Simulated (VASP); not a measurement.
# CHICl₂: screened Coulomb integrals of an active space by constrained RPA

CHICl₂, molecule in box, 5 atoms in the cell. PBE, constrained RPA for the effective Coulomb interaction; PAW potentials Cl_GW, C_GW, I_GW, H_GW (PBE set).

Room added around the molecule (Å): 8; Target states: HOMO-1 to LUMO+1; Empty bands asked for: 365; Cutoff of the response function (eV): 80.

## Input

INCAR.step1:
```
  ENCUT = 420
  PREC = Accurate
  ISMEAR = -1
  SIGMA = 0.02
  LASPH = True
  EDIFF = 1E-7
  GGA = PE
  ALGO = Normal
  NELM = 150
  LWAVE = True
  LCHARG = False
```

INCAR.step2, as INCAR.step1 but for:
```
- NELM = 150
+ NELM = 40
+ NELMIN = 12
+ NBANDS = 378
+ LOPTICS = True
```

INCAR.step3:
```
SYSTEM = HCICl2
ALGO = CRPA
ENCUT = 420
ENCUTGW = 80
GGA = PE
ISMEAR = -1
LASPH = .TRUE.
LCHARG = .FALSE.
LOCALIZED_BASIS = BLOCH
LWAVE = .FALSE.
NBANDS = 380
NCRPA_BANDS = 12 13 14 15
NTARGET_STATES = 12 13 14 15
PREC = Accurate
PRECFOCK = Fast
SIGMA = 0.02
```

KPOINTS:
```
k-points
0
Gamma
  1 1 1
```

POSCAR:
```
HCICl2
1.0
   10.6800000000      0.0000000000      0.0000000000
    0.0000000000     10.2600000000      0.0000000000
    0.0000000000      0.0000000000     11.0700000000
Cl C I H
2 1 1 1
Direct
    0.4685112300      0.5141374300      0.6385636800
    0.6252902600      0.3898099400      0.4582746200
    0.5248033700      0.5205506800      0.4899096700
    0.3747097400      0.5323343000      0.3614363200
    0.5773970100      0.6101900600      0.4793767000
```

Commands (each step's output is kept before the next begins):
```
cat potpaw_PBE.64/Cl_GW/POTCAR potpaw_PBE.64/C_GW/POTCAR potpaw_PBE.64/I_GW/POTCAR potpaw_PBE.64/H_GW/POTCAR > POTCAR
cp INCAR.step1 INCAR
mpirun -np 4 vasp_std > vasp.out
cp INCAR.step2 INCAR
mpirun -np 4 vasp_std > vasp.out
cp INCAR.step3 INCAR
mpirun -np 4 vasp_std > vasp.out
```

## Result

- Screened Coulomb integral, mean over all pairs of target states (eV): 5.89
- Bare Coulomb integral, mean over all pairs (eV): 7.48
- Screened exchange between different states, mean (eV): 0.23
- Bare exchange between different states, mean (eV): 0.36

Target levels:

| Band | Energy (eV) | Occupation |
|---|---|---|
| 12 | -6.11 | 1.00 |
| 13 | -5.96 | 1.00 |
| 14 | -2.27 | 0.00 |
| 15 | -0.64 | 0.00 |

Screened density-density integrals (eV):

| Band | 12 | 13 | 14 | 15 |
|---|---|---|---|---|
| 12 | 7.47 | 6.45 | 5.89 | 4.96 |
| 13 | 6.45 | 6.95 | 5.83 | 5.07 |
| 14 | 5.89 | 5.83 | 6.20 | 5.44 |
| 15 | 4.96 | 5.07 | 5.44 | 6.30 |

Screened exchange integrals (eV):

| Band | 12 | 13 | 14 | 15 |
|---|---|---|---|---|
| 12 | 7.47 | 0.37 | 0.25 | 0.09 |
| 13 | 0.37 | 6.95 | 0.23 | 0.07 |
| 14 | 0.25 | 0.23 | 6.20 | 0.37 |
| 15 | 0.09 | 0.07 | 0.37 | 6.30 |

Bare density-density integrals (eV):

| Band | 12 | 13 | 14 | 15 |
|---|---|---|---|---|
| 12 | 10.29 | 8.68 | 7.47 | 5.52 |
| 13 | 8.68 | 9.26 | 7.30 | 5.73 |
| 14 | 7.47 | 7.30 | 8.15 | 7.00 |
| 15 | 5.52 | 5.73 | 7.00 | 8.53 |

VASP 6.6.1 took 88 s on 4 cores (Intel Xeon 6975P-C (Granite Rapids)), a shared host.
